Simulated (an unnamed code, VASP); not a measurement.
## Cross-check of W5F (F/W(100)) between VASP and the unnamed code

Aim: how closely do two programs agree when they are given the same cell, functional and k mesh? Of the first pair: The structure shown is the start of the unnamed-code relaxation below; VASP solves that cell, so the two are compared at the walk's first step.

Method: plane waves, with VASP 6.6.1 beside it; PBE, in the unnamed code.

**1. Set-up**

The cell holds 6 atoms: 5 W and 1 F. Its edges and angles: a = 3.160 Å, b = 3.160 Å, c = 24.834 Å, α = 90.0°, β = 90.0°, γ = 90.0°. Vacuum lies along c.

Structure file:

```cif
data_structure
_symmetry_space_group_name_H-M 'P 1'
_symmetry_Int_Tables_number 1
_cell_length_a 3.1600
_cell_length_b 3.1600
_cell_length_c 24.8342
_cell_angle_alpha 90.000
_cell_angle_beta 90.000
_cell_angle_gamma 90.000
_cell_volume 247.98
loop_
_atom_site_label
_atom_site_type_symbol
_atom_site_fract_x
_atom_site_fract_y
_atom_site_fract_z
_atom_site_occupancy
W1 W 0.00000 0.00000 0.36240 1
W2 W 0.50000 0.50000 0.42603 1
W3 W 0.00000 0.00000 0.48961 1
W4 W 0.50000 0.50000 0.55584 1
W5 W 0.00000 0.00000 0.61344 1
F6 F 0.50000 0.50000 0.63760 1
```

**2. The unnamed code: relaxation, PBE**

The unnamed code runs on its default PAW (the set named soft_2) files.

The two programs are compared at the cell with which this relaxation starts, whose forces are those of its first step.

input.yaml

```yaml
crystal:
  lattice:
    - [3.16, 0.0, 0.0]
    - [0.0, 3.16, 0.0]
    - [0.0, 0.0, 24.8342063339]
  atoms:
    - { symbol: W, position: [0.0, 0.0, 0.3624033673] }
    - { symbol: W, position: [0.5, 0.5, 0.4260252917] }
    - { symbol: W, position: [0.0, 0.0, 0.4896137373] }
    - { symbol: W, position: [0.5, 0.5, 0.5558376118] }
    - { symbol: W, position: [0.0, 0.0, 0.6134364082] }
    - { symbol: F, position: [0.5, 0.5, 0.6375966327] }
kpoints:
  mp_grid: { grid: [12, 12, 1] }
hamiltonian:
  xc: pbe
scf:
  occupations: { method: fermi_dirac, width: 0.1 }
  convergence: { dr2_threshold: 1.0e-08 }
efield:
  axis: 3
  dipole_correction: true
  ramp_position: 0.97
  ramp_width: 0.06
relax:
  f_tol: 0.02
  max_steps: 60
  constraints: [{ sites: [0, 1] }]
output:
  write_potential: true
  write_density: true
  volumetric_format: npy
```

Run with:

```bash
dft run input.yaml --threads 4 --pin off --max-ram 6144MiB --backend cpu --events-out ev --progress --plain --runs-dir out
```

Numbers of over 12 decimals in the logs are rounded to 6 here.

The program printed:

```text
Engine: dft, x86_64-unknown-linux-gnu
Pseudopotentials: kind: paw
Pseudopotential: W, paw, valence charge 14, recommended cutoff 420 eV (normal), W.paw
Pseudopotential: F, paw, valence charge 7, recommended cutoff 420 eV (normal), F.paw
Functional definition: PBE
  parameter kappa = 0.804
  parameter beta = 0.066725
  exchange = pbe_x(kappa = kappa, mu = beta*pi^2/3)
  correlation = pbe_c(beta = beta)
Crystal: 6 atoms, lattice volume = 247.984 Å³
Basis set: ecut = 420 eV, 4891 PW (Γ), exchange–correlation on 48×48×360 points (8 copies of the dense FFT grid, shifted against one another)
Bands: 47, of which v1, the nominal top of the filled ones, is band 39 counted from 1 (38 counted from 0)
Symmetry: 8 space group operations
Space group: P4mm (ITA 99), of the structure as read, at distance tolerance 6.3e-5 Å
k-points: 28 of 144
Non-local potential: W, projectors of the file, l = 0: 3, l = 1: 2, l = 2: 2, l = 3: 1
Non-local potential: F, projectors of the file, l = 0: 2, l = 1: 2, l = 2: 1
PAW form: soft (Blöchl's): semilocal exchange-correlation on the pseudo side does not see the compensation charge
PAW one-centre angular grid: W, 590 points (default); XC on 64 Gauss nodes
PAW one-centre angular grid: F, 110 points (default); XC on 64 Gauss nodes
Initial density: superposition of atomic densities (neutral atoms: chi_scale 0, normalization atom), corrected by the library's trained network
Initial wavefunctions: pseudopotential atomic-orbital guess
Functional: x = pbe(κ = 0.804, μ = 0.219515), c = pbe(β = 0.066725)
SCF iter   1: F=—  HF=-52725.760699 eV  |F-HF|=—  |Δ(HF+E_count)|=         —  Δρ=1.74e-2  dr2=2.15e1  ethr=1.77e-3  p=0.010 e·Å  D=7.18e-3 V/Å  ΔV_dip=-0.18 eV  dr2_dipole=9.77e0  V_vac-E_F(+/−)=3.61/3.78 eV  ⟨swp⟩=8.6  Hψ=6321  notcnv=0
efield: sawtooth ramp at fractional position 0.9700 (set: `efield.ramp_position`, or a place that a band, a saddle search or an elastic batch's reference lends), width 0.0600; the density the first Hamiltonian is built on has a dipole p = 0.010 e·Å; the dipole correction subtracts the counter field D = 7.18e-3 V/Å, which shifts the + side's vacuum level by -0.18 eV against the − side's; the planar-averaged density in the ramp window peaks in size at 1.4e-5 e/Å³
preconditioner: auto → LDOS  [metal: Δε(μ)=0.055 eV  Ē_g=5.555 eV  σ=0.100 eV  W_gap=0.14  n_scr=52 (ndim 8)  ℏωp=14.0 eV  f_vac=0.587  D(μ)=5.03/eV (n_scr^D=14)  β→1.0]
SCF iter   2: F=—  HF=-52725.534273 eV  |F-HF|=—  |Δ(HF+E_count)|=   2.26e-1  Δρ=8.21e-3  dr2=2.67e0  ethr=1.77e-3  p=0.093 e·Å  D=6.78e-2 V/Å  ΔV_dip=-1.68 eV  dr2_dipole=1.27e0  V_vac-E_F(+/−)=2.62/4.30 eV  ⟨swp⟩=3.0  Hψ=2203  notcnv=0
SCF iter   3: F=—  HF=-52725.470551 eV  |F-HF|=—  |Δ(HF+E_count)|=   6.37e-2  Δρ=1.94e-3  dr2=9.81e-2  ethr=1.77e-3  p=0.060 e·Å  D=4.39e-2 V/Å  ΔV_dip=-1.09 eV  dr2_dipole=4.78e-2  V_vac-E_F(+/−)=3.14/4.23 eV  ⟨swp⟩=2.3  Hψ=1593  notcnv=0
SCF iter   4: F=—  HF=-52725.470960 eV  |F-HF|=—  |Δ(HF+E_count)|=   4.10e-4  Δρ=6.79e-4  dr2=7.45e-3  ethr=1.27e-4  p=0.064 e·Å  D=4.69e-2 V/Å  ΔV_dip=-1.17 eV  dr2_dipole=2.61e-3  V_vac-E_F(+/−)=3.08/4.25 eV  ⟨swp⟩=1.2  Hψ=1383  notcnv=0
SCF iter   5: F=—  HF=-52725.470717 eV  |F-HF|=—  |Δ(HF+E_count)|=   2.44e-4  Δρ=1.94e-4  dr2=6.00e-4  ethr=9.68e-6  p=0.065 e·Å  D=4.73e-2 V/Å  ΔV_dip=-1.17 eV  dr2_dipole=2.72e-4  V_vac-E_F(+/−)=3.08/4.26 eV  ⟨swp⟩=1.6  Hψ=1539  notcnv=0
SCF iter   6: F=—  HF=-52725.470812 eV  |F-HF|=—  |Δ(HF+E_count)|=   9.58e-5  Δρ=1.15e-4  dr2=8.49e-5  ethr=7.79e-7  p=0.065 e·Å  D=4.75e-2 V/Å  ΔV_dip=-1.18 eV  dr2_dipole=6.23e-6  V_vac-E_F(+/−)=3.08/4.26 eV  ⟨swp⟩=2.2  Hψ=1893  notcnv=0
SCF iter   7: F=—  HF=-52725.470716 eV  |F-HF|=—  |Δ(HF+E_count)|=   9.68e-5  Δρ=3.41e-5  dr2=1.38e-5  ethr=1.10e-7  p=0.065 e·Å  D=4.76e-2 V/Å  ΔV_dip=-1.18 eV  dr2_dipole=2.11e-6  V_vac-E_F(+/−)=3.08/4.26 eV  ⟨swp⟩=2.0  Hψ=1816  notcnv=0
SCF iter   8: F=—  HF=-52725.470715 eV  |F-HF|=—  |Δ(HF+E_count)|=   7.21e-7  Δρ=1.72e-5  dr2=1.93e-6  ethr=1.80e-8  p=0.065 e·Å  D=4.76e-2 V/Å  ΔV_dip=-1.18 eV  dr2_dipole=3.28e-8  V_vac-E_F(+/−)=3.08/4.26 eV  ⟨swp⟩=2.1  Hψ=1829  notcnv=0
SCF iter   9: F=—  HF=-52725.470796 eV  |F-HF|=—  |Δ(HF+E_count)|=   8.13e-5  Δρ=4.08e-6  dr2=1.26e-7  ethr=2.51e-9  p=0.065 e·Å  D=4.77e-2 V/Å  ΔV_dip=-1.18 eV  dr2_dipole=3.39e-8  V_vac-E_F(+/−)=3.08/4.27 eV  ⟨swp⟩=2.4  Hψ=1866  notcnv=0
SCF iter  10: F=—  HF=-52725.470796 eV  |F-HF|=—  |Δ(HF+E_count)|=   7.01e-8  Δρ=2.95e-6  dr2=7.83e-8  ethr=1.64e-10  p=0.065 e·Å  D=4.77e-2 V/Å  ΔV_dip=-1.18 eV  dr2_dipole=7.48e-9  V_vac-E_F(+/−)=3.08/4.27 eV  ⟨swp⟩=3.4  Hψ=2845  notcnv=0
SCF iter  11: F=—  HF=-52725.470796 eV  |F-HF|=—  |Δ(HF+E_count)|=   8.36e-9  Δρ=8.51e-7  dr2=1.06e-8  ethr=1.02e-10  p=0.065 e·Å  D=4.77e-2 V/Å  ΔV_dip=-1.19 eV  dr2_dipole=1.59e-9  V_vac-E_F(+/−)=3.08/4.27 eV  ⟨swp⟩=2.0  Hψ=1631  notcnv=0
[...]
efield: sawtooth ramp at fractional position 0.9700 (set: `efield.ramp_position`, or a place that a band, a saddle search or an elastic batch's reference lends), width 0.0600; the density the first Hamiltonian is built on has a dipole p = -0.114 e·Å; the dipole correction subtracts the counter field D = -8.29e-2 V/Å, which shifts the + side's vacuum level by +2.06 eV against the − side's; the planar-averaged density in the ramp window peaks in size at 2.1e-6 e/Å³
preconditioner: auto → LDOS  [metal: Δε(μ)=0.021 eV  Ē_g=4.816 eV  σ=0.100 eV  W_gap=0.05  n_scr=52 (ndim 8)  ℏωp=14.0 eV  f_vac=0.572  D(μ)=5.15/eV (n_scr^D=14)  β→1.0]
SCF iter   2: F=—  HF=-52727.663135 eV  |F-HF|=—  |Δ(HF+E_count)|=   2.35e-4  Δρ=2.33e-4  dr2=8.02e-4  ethr=4.50e-6  p=-0.112 e·Å  D=-8.17e-2 V/Å  ΔV_dip=2.03 eV  dr2_dipole=8.29e-5  V_vac-E_F(+/−)=6.29/4.26 eV  ⟨swp⟩=1.9  Hψ=1761  notcnv=0
SCF iter   3: F=—  HF=-52727.663111 eV  |F-HF|=—  |Δ(HF+E_count)|=   2.33e-5  Δρ=1.92e-4  dr2=2.65e-4  ethr=1.04e-6  p=-0.112 e·Å  D=-8.14e-2 V/Å  ΔV_dip=2.02 eV  dr2_dipole=2.41e-8  V_vac-E_F(+/−)=6.28/4.26 eV  ⟨swp⟩=2.3  Hψ=1841  notcnv=0
SCF iter   4: F=—  HF=-52727.663092 eV  |F-HF|=—  |Δ(HF+E_count)|=   1.93e-5  Δρ=4.93e-5  dr2=1.43e-5  ethr=3.45e-7  p=-0.111 e·Å  D=-8.13e-2 V/Å  ΔV_dip=2.02 eV  dr2_dipole=2.76e-7  V_vac-E_F(+/−)=6.28/4.26 eV  ⟨swp⟩=2.6  Hψ=1864  notcnv=0
SCF iter   5: F=—  HF=-52727.663044 eV  |F-HF|=—  |Δ(HF+E_count)|=   4.82e-5  Δρ=1.55e-5  dr2=1.13e-6  ethr=1.85e-8  p=-0.111 e·Å  D=-8.12e-2 V/Å  ΔV_dip=2.02 eV  dr2_dipole=9.69e-9  V_vac-E_F(+/−)=6.27/4.26 eV  ⟨swp⟩=3.0  Hψ=2085  notcnv=0
SCF iter   6: F=—  HF=-52727.663135 eV  |F-HF|=—  |Δ(HF+E_count)|=   9.09e-5  Δρ=7.05e-6  dr2=2.54e-7  ethr=1.47e-9  p=-0.111 e·Å  D=-8.12e-2 V/Å  ΔV_dip=2.02 eV  dr2_dipole=3.99e-9  V_vac-E_F(+/−)=6.27/4.26 eV  ⟨swp⟩=2.3  Hψ=2160  notcnv=0
SCF iter   7: F=—  HF=-52727.663135 eV  |F-HF|=—  |Δ(HF+E_count)|=   1.17e-7  Δρ=1.58e-6  dr2=2.43e-8  ethr=3.30e-10  p=-0.111 e·Å  D=-8.12e-2 V/Å  ΔV_dip=2.02 eV  dr2_dipole=3.00e-10  V_vac-E_F(+/−)=6.27/4.26 eV  ⟨swp⟩=2.3  Hψ=2247  notcnv=0
SCF iter   8: F=-52727.663135 eV  HF=-52727.663135 eV  |F-HF|=1.27e-9  |Δ(HF+E_count)|=   9.64e-9  Δρ=7.28e-7  dr2=3.30e-9  ethr=1.30e-11  p=-0.111 e·Å  D=-8.12e-2 V/Å  ΔV_dip=2.02 eV  dr2_dipole=2.24e-11  V_vac-E_F(+/−)=6.27/4.26 eV  ⟨swp⟩=11.1  Hψ=10254  notcnv=0
SCF 7 converged in 8 iterations: F = -52727.663135 eV  dr2 = 3.30e-9
relax step   7: F+E_penalty+E_count = -52727.66313490 eV  Δ(F+E_penalty+E_count) = -3.334e-4 eV  max|allowed force component| = 8.394e-3 eV/Å  Δτ_max = 0.0081 Å  (8 SCF iters, accepted)
NSCF: frozen V_eff on 28 k-points
the band table was solved once a step of the walk had ended and its energy, with any forces and stress, was formed, with the checks that follow a solve (6203 applications of the Hamiltonian). They found nothing against the state; the energy, forces and stress were not computed again (output.eigenvalues in the input reference)
WARN: The output density's exchange-correlation potential varies sharply where the density is thin. Do not read a vacuum level from v_tot or v_xc, or from such a field of the output density. On a cell that repeats whose density bears no net charge and no dipole along the vacuum's axis use v_es (v_loc + v_h of the components); under efield.dipole_correction with no amplitude use v_es + v_field, which holds any externa [...]
SCF converged after 8 iterations
Free energy (F): -52727.663135 eV
Harris-Foulkes:  -52727.663135 eV  (|F-HF|=1.27e-9)
Internal energy: -52727.495287 eV  (E = F + TS)
E sigma→0 (E₀):  -52727.579211 eV
Entropy (-TS):   -0.167848 eV (-27.975 meV/atom)
Fermi energy:    4.115556 eV
Dipole field:    D = -0.081171 V/Å  (p = -0.111240 e·Å, saw-weighted, corrected)
Work function:   Φ+ = 6.2723 eV   Φ− = 4.2565 eV
Levels:          The Fermi level and band energies are counted from a zero that moves with the ramp; work functions are not
--- Per-component energies (eV) ---
  E_band       = -1729.323667
  E_kinetic    = 2442.388349
  E_local      = -96798.032990  (includes V_loc(G=0)·N_el)
  E_nonlocal   = 80.531401
  E_hartree    = 47260.484473
  E_xc         = -1406.750515
  E_vxc        = -1285.976171  (∫ρ·V_xc dr)
  E_paw        = -43012.494264  (= ΣΔE_a)
  E_vpaw       = -690.197608  (= ΣTr[D̂ρ^β])
  E_aug_tail   = 0.001746  (compensation charges beyond the density's cutoff)
  E_efield     = 0.004515  (sawtooth field / dipole correction)
  E_vefield    = 0.998761  (∫n·V_field dr)
  E_ewald      = 38706.372000
  E_smearing   = -0.167848  (= −TS)
  E_closure    = 0.000000  (closes the sum)
  Σ components = -52727.663135   (vs F -52727.663135, Δ=0.00e0)
--- Forces (eV/Å), atoms counted from 1 ---
  atom   1  W      0.00000000     0.00000000     1.39847214
  atom   2  W     -0.00000000     0.00000000    -1.39667190
  atom   3  W     -0.00000000     0.00000000     0.00363753
  atom   4  W      0.00000000     0.00000000    -0.00839447
  atom   5  W      0.00000000     0.00000000     0.00034964
  atom   6  F     -0.00000000     0.00000000     0.00258711
  max |Σ_I F_I| component: 1.99e-5 eV/Å
--- Band table (eV; the first three rows and the last of 28) ---
  k-point 0: bands = [... 35 lower, 3.3642, 3.3642, 3.7646, 3.8187, 4.2030, 4.2030, 4.3086, 5.4373, ... 4 higher]
  k-point 1: bands = [... 35 lower, 3.4680, 3.5819, 3.6056, 3.7740, 3.9657, 4.4713, 4.7881, 5.2279, ... 4 higher]
  k-point 2: bands = [... 35 lower, 3.3192, 3.4496, 3.5410, 3.5436, 4.3537, 4.8790, 4.9017, 5.1373, ... 4 higher]
  k-point 27: bands = [... 35 lower, 3.3203, 3.3203, 5.8171, 6.0324, 6.1708, 6.1708, 6.7168, 6.7779, ... 4 higher]
--- Relaxed structure (7 steps of the walk, 7 accepted, 0 SCFs on fresh bases) ---
  F+E_penalty+E_count = -52727.66313490 eV   max|allowed force component| = 8.394e-3 eV/Å
  atoms:
    - { symbol: W, position: [0.0, 0.0, 0.362403] }
    - { symbol: W, position: [0.500000, 0.500000, 0.426025] }
    - { symbol: W, position: [0, 0.0, 0.489963] }
    - { symbol: W, position: [0.500000, 0.500000, 0.554072] }
    - { symbol: W, position: [0, 0.0, 0.615913] }
    - { symbol: F, position: [0.500000, 0.500000, 0.673388] }
```

Run time: 49 s. Hardware: 4 threads of Intel Xeon Platinum 8259CL at 2.50GHz (Skylake/Cascade Lake), shared host; peak memory 0.74 GiB.

[end of part 1 of 3]

[Lines on the potential files, build, host, timing and source positions are cut from VASP's logs without a mark.]

[Logs are printed without paths, hosts, clocks, repeated set-up lines and the standing remarks that a program may print on its own settings, such as how far it seeks lower states.]

[Hosts, paths, dates, database ids (printed as entryN), source tags and the programs' standing remarks are cut or masked in the printed files.]

[VASP runs that did not converge can be left out without a line of their own.]
